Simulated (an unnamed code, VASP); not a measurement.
**Te2Mo: VASP beside the unnamed code**

One calculation is typed for both programs; each brings its own data sets. How far apart do they land? The cell is taken from a series of runs on this material, whose earlier steps may have relaxed, scaled, displaced or heated it; both programs get it as it stands.

Program: the unnamed code. Level of theory: plane waves, with VASP 6.6.1 beside it; PBEsol. Results are calculated unless marked as measured.

## Step 1: Starting point

The cell holds 3 atoms: 1 Mo and 2 Te. Its edges and angles: a = 3.532 Å, b = 3.532 Å, c = 30.424 Å, α = 90.0°, β = 90.0°, γ = 120.0°. Vacuum lies along c.

As a file:

```cif
data_structure
_symmetry_space_group_name_H-M 'P 1'
_symmetry_Int_Tables_number 1
_cell_length_a 3.5325
_cell_length_b 3.5325
_cell_length_c 30.4240
_cell_angle_alpha 90.000
_cell_angle_beta 90.000
_cell_angle_gamma 120.000
_cell_volume 328.78
loop_
_atom_site_label
_atom_site_type_symbol
_atom_site_fract_x
_atom_site_fract_y
_atom_site_fract_z
_atom_site_occupancy
Mo1 Mo 0.00000 0.00000 0.32869 1
Te2 Te 0.33333 0.66667 0.38840 1
Te3 Te 0.66667 0.33333 0.26898 1
```

## Step 2: unnamed code: zone-centre phonons, PBEsol

The unnamed code runs on its PAW soft_1 files.

Second derivatives magnify differences that forces hide, and they need a tight electronic threshold.

File input.yaml:

```yaml
crystal:
  lattice:
    - [3.5324909119, 0.0, 0.0]
    - [-1.7662454559, 3.0592268683, 0.0]
    - [0.0, 0.0, 30.424]
  atoms:
    - { symbol: Mo, position: [0.0, 0.0, 0.328687878] }
    - { symbol: Te, position: [0.3333333333, 0.6666666667, 0.3883959742] }
    - { symbol: Te, position: [0.6666666667, 0.3333333333, 0.2689797818] }
  periodic: [true, true, false]
kpoints:
  mp_grid: { grid: [15, 15, 1] }
hamiltonian:
  xc: pbesol
  pseudopotentials: { kind: paw, paw: { folder: soft_1 }, xc_functional: pbe }
scf:
  occupations: { method: methfessel_paxton, width: 0.2 }
output:
  eigenvalues: true
phonons:
  method: dfpt
```

Started as:

```bash
$ dft run input.yaml --threads 4 --pin off --max-ram 16384MiB --backend cpu --events-out ev --progress --plain --runs-dir out
```

Numbers of over 12 decimals in the logs are rounded to 6 here.

Output:

```text
Warning: crystal.symmetry: narrowed to the stabiliser of the run's FFT grids — unitary ops 12 → 6. A phonons.method: dfpt run fills in the rows of the dynamical matrix that it does not solve by its symmetry operations, which is exact only for operations that map its FFT grids onto themselves: filled in by any other, the frequencies could depend on the order in which like atoms are typed, or, by more than the grids' own error, on where the crystal sits among the grids' points. Excluded: 6 operations. The run can therefore solve more perturbations, solve them on more k-points, or both, and cost more. [rest of the remark cut]
Engine: dft, aarch64-unknown-linux-gnu
Pseudopotentials: kind: paw
Pseudopotential: Mo, paw, valence charge 14, recommended cutoff 420 eV (normal), soft_1/Mo.paw
Pseudopotential: Te, paw, valence charge 16, recommended cutoff 420 eV (normal), soft_1/Te.paw
Functional definition: PBEsol
  exchange = pbesol_x
  correlation = pbesol_c
Crystal: 3 atoms, lattice volume = 328.783 Å³
Basis set: ecut = 420 eV, 6371 PW (Γ), exchange–correlation on 48×48×432 points (8 copies of the dense FFT grid, shifted against one another)
Bands: 28, of which v1, the nominal top of the filled ones, is band 23 counted from 1 (22 counted from 0)
Symmetry: 12 space group operations
k-points: 64 of 225 (irreducible under 2 space group operations, time reversal used)
Non-local potential: Mo, projectors of the file, l = 0: 3, l = 1: 2, l = 2: 2, l = 3: 1
Non-local potential: Te, projectors of the file, l = 0: 2, l = 1: 2, l = 2: 2, l = 3: 1
PAW form: soft (Blöchl's): semilocal exchange-correlation on the pseudo side does not see the compensation charge
PAW frozen core: Mo, regenerated for the run's functional, and the local potential with it (the file was generated under x = pbe(κ = 0.804, μ = 0.219515), c = pbe(β = 0.066725))
PAW frozen core: Te, regenerated for the run's functional, and the local potential with it (the file was generated under x = pbe(κ = 0.804, μ = 0.219515), c = pbe(β = 0.066725))
PAW one-centre angular grid: Mo, 590 points (default); XC on 64 Gauss nodes
PAW one-centre angular grid: Te, 590 points (default); XC on 64 Gauss nodes
Initial density: superposition of atomic densities (neutral atoms: chi_scale 0, normalization atom)
Initial wavefunctions: pseudopotential atomic-orbital guess
Functional: x = pbesol(κ = 0.804, μ = 0.123457), c = pbesol(β = 0.046)
SCF iter   1: F=—  HF=-18701.673694 eV  |F-HF|=—  |Δ(HF+E_count)|=         —  Δρ=2.43e-2  dr2=2.68e0  ethr=3.10e-3  ⟨swp⟩=14.8  Hψ=13529  notcnv=0
preconditioner: auto → LDOS  [metal: Δε(μ)=0.002 eV  Ē_g=7.595 eV  σ=0.200 eV  W_gap=0.01  n_scr=18 (ndim 8)  ℏωp=8.7 eV  f_vac=0.738  D(μ)=1.24/eV (n_scr^D=8)  β→1.0]
SCF iter   2: F=—  HF=-18701.298505 eV  |F-HF|=—  |Δ(HF+E_count)|=   3.75e-1  S|Δr|=    0.00e0  Δρ=1.83e-2  dr2=1.46e0  ethr=3.10e-3  ⟨swp⟩=4.0  Hψ=4960  notcnv=0
SCF iter   3: F=—  HF=-18700.941854 eV  |F-HF|=—  |Δ(HF+E_count)|=   3.57e-1  S|Δr|=    0.00e0  Δρ=3.47e-3  dr2=5.93e-2  ethr=3.10e-3  ⟨swp⟩=4.1  Hψ=4690  notcnv=0
SCF iter   4: F=—  HF=-18700.930484 eV  |F-HF|=—  |Δ(HF+E_count)|=   1.14e-2  S|Δr|=    0.00e0  Δρ=5.85e-4  dr2=1.15e-3  ethr=1.29e-4  ⟨swp⟩=3.6  Hψ=4203  notcnv=0  defer=1
SCF iter   5: F=—  HF=-18700.930359 eV  |F-HF|=—  |Δ(HF+E_count)|=   1.25e-4  S|Δr|=    0.00e0  Δρ=1.93e-4  dr2=3.08e-4  ethr=2.49e-6  ⟨swp⟩=3.6  Hψ=4263  notcnv=0  defer=1
SCF iter   6: F=—  HF=-18700.930337 eV  |F-HF|=—  |Δ(HF+E_count)|=   2.20e-5  S|Δr|=    0.00e0  Δρ=4.64e-5  dr2=9.20e-6  ethr=6.69e-7  ⟨swp⟩=3.8  Hψ=3866  notcnv=0  defer=1
SCF iter   7: F=—  HF=-18700.930343 eV  |F-HF|=—  |Δ(HF+E_count)|=   6.48e-6  S|Δr|=    0.00e0  Δρ=1.15e-5  dr2=2.84e-7  ethr=2.00e-8  ⟨swp⟩=3.9  Hψ=4268  notcnv=0  defer=1
SCF iter   8: F=—  HF=-18700.930434 eV  |F-HF|=—  |Δ(HF+E_count)|=   9.07e-5  S|Δr|=    0.00e0  Δρ=2.12e-6  dr2=1.34e-8  ethr=6.17e-10  ⟨swp⟩=3.7  Hψ=4241  notcnv=0  defer=1
SCF iter   9: F=—  HF=-18700.930434 eV  |F-HF|=—  |Δ(HF+E_count)|=   3.46e-8  S|Δr|=    0.00e0  Δρ=4.47e-7  dr2=7.89e-10  ethr=2.92e-11  ⟨swp⟩=3.9  Hψ=4248  notcnv=0  defer=1
SCF iter  10: F=—  HF=-18700.930434 eV  |F-HF|=—  |Δ(HF+E_count)|=   3.57e-9  S|Δr|=    0.00e0  Δρ=9.78e-8  dr2=3.24e-11  ethr=1.72e-12  ⟨swp⟩=3.7  Hψ=4033  notcnv=0  defer=1
SCF iter  11: F=-18700.930434 eV  HF=-18700.930434 eV  |F-HF|=2.18e-11  |Δ(HF+E_count)|=   1.10e-9  S|Δr|=    0.00e0  Δρ=1.63e-8  dr2=1.13e-12  ethr=1.00e-12  ⟨swp⟩=16.7  Hψ=14774  notcnv=0
SCF 1 converged in 11 iterations: F = -18700.930434 eV  dr2 = 1.13e-12
  greatest PAW one-centre occupation: 0.998 electrons in one spin orbital (limit 2), on the Mo atom at site 0 (counted from 0), in its partial waves of l = 0
DFPT response loops at Γ: preconditioner auto → none (partly filled bands, converged f_vac=0.744); β = 0.50; Broyden in place of MSR1
SCF converged after 11 iterations
Stability not checked: this state was not tested for a lower state beside it, because cold or Methfessel-Paxton smearing, or corrected tetrahedra, fill the levels in a way that the test cannot read (fill_not_monotonic; see scf.lower_state_search)
Free energy (F): -18700.930434 eV
Harris-Foulkes:  -18700.930434 eV  (|F-HF|=2.18e-11)
Internal energy: -18700.933660 eV  (E = F + TS)
E sigma→0 (E₀):  -18700.931240 eV
Entropy (-TS):   0.003226 eV (1.075 meV/atom)
Fermi energy:    -4.253983 eV
--- Per-component energies (eV) ---
  E_band       = -1364.305302
  E_kinetic    = 767.197891
  E_local      = -106086.106349  (includes V_loc(G=0)·N_el)
  E_nonlocal   = 288.947691
  E_hartree    = 52521.538068
  E_xc         = -417.558650
  E_vxc        = -422.117975  (∫ρ·V_xc dr)
  E_paw        = -12342.862546  (= ΣΔE_a)
  E_vpaw       = -955.302739  (= ΣTr[D̂ρ^β])
  E_aug_tail   = 0.000218  (compensation charges beyond the density's cutoff)
  E_ewald      = 46566.951095
  E_core_change = 0.958922  (= ΣΔE_core)
  E_smearing   = 0.003226  (= −TS)
  E_closure    = -0.000000  (closes the sum)
  Σ components = -18700.930434   (vs F -18700.930434, Δ=0.00e0)
--- Band table (eV; the first three rows and the last of 64) ---
  k-point 0: bands = [... 19 lower, -6.9094, -5.4819, -5.1453, -5.1453, -3.0557, -3.0557, -0.7466, -0.7466, ... 1 higher]
  k-point 1: bands = [... 19 lower, -6.5400, -5.5133, -5.2587, -5.2338, -3.3015, -3.0189, -1.1993 (-1.1993°), -0.8551, ... 1 higher]
  k-point 2: bands = [... 19 lower, -6.3764, -5.8502, -5.4240, -5.3864, -3.6748, -2.9832, -1.9840, -1.0764, ... 1 higher]
  k-point 63: bands = [... 19 lower, -7.7960, -7.5495, -6.7330, -4.5538, -4.1736, -3.3156, -2.9439, -1.2334, ... 1 higher]
  ° read free of the cell's end (the report's vacuum.weakly_bound_levels)
--- Phonons (Γ-DFPT): 6 representative perturbations + reference, on 64 of 225 k-points (Σ response iterations 28) ---
  ASR residual: 1.110e-4 → 0.000e0 eV/Å²; symmetrization residual: 1.491e-5 eV/Å²
  The last average, over the group as it would stand without the narrowing to the FFT grids, took up to 7.374e-6 eV/Å² of the zone centre's force constants
  ASR residual per site (eV/Å²): 1.11e-4 5.42e-5 3.77e-5
  Γ frequencies (cm⁻¹): 0.00 0.00 0.00 112.37 112.37 158.48 170.27 170.27 252.33
  non-analytic LO–TO correction: not included (Born effective charges unavailable; polar crystals: no LO–TO splitting at Γ)
```

It took 2.3 min on 4 threads of Arm Neoverse V1, shared host; peak memory 2.1 GiB.

(Continued in part 2 of 2.)

[Lines on the potential files, build, host, timing and source positions are cut from VASP's logs without a mark.]

[Logs are printed without paths, hosts, clocks, repeated set-up lines and the standing remarks that a program may print on its own settings, such as how far it seeks lower states.]

[Hosts, paths, dates, database ids (printed as entryN), source tags and the programs' standing remarks are cut or masked in the printed files.]

[VASP runs that did not converge can be left out without a line of their own.]
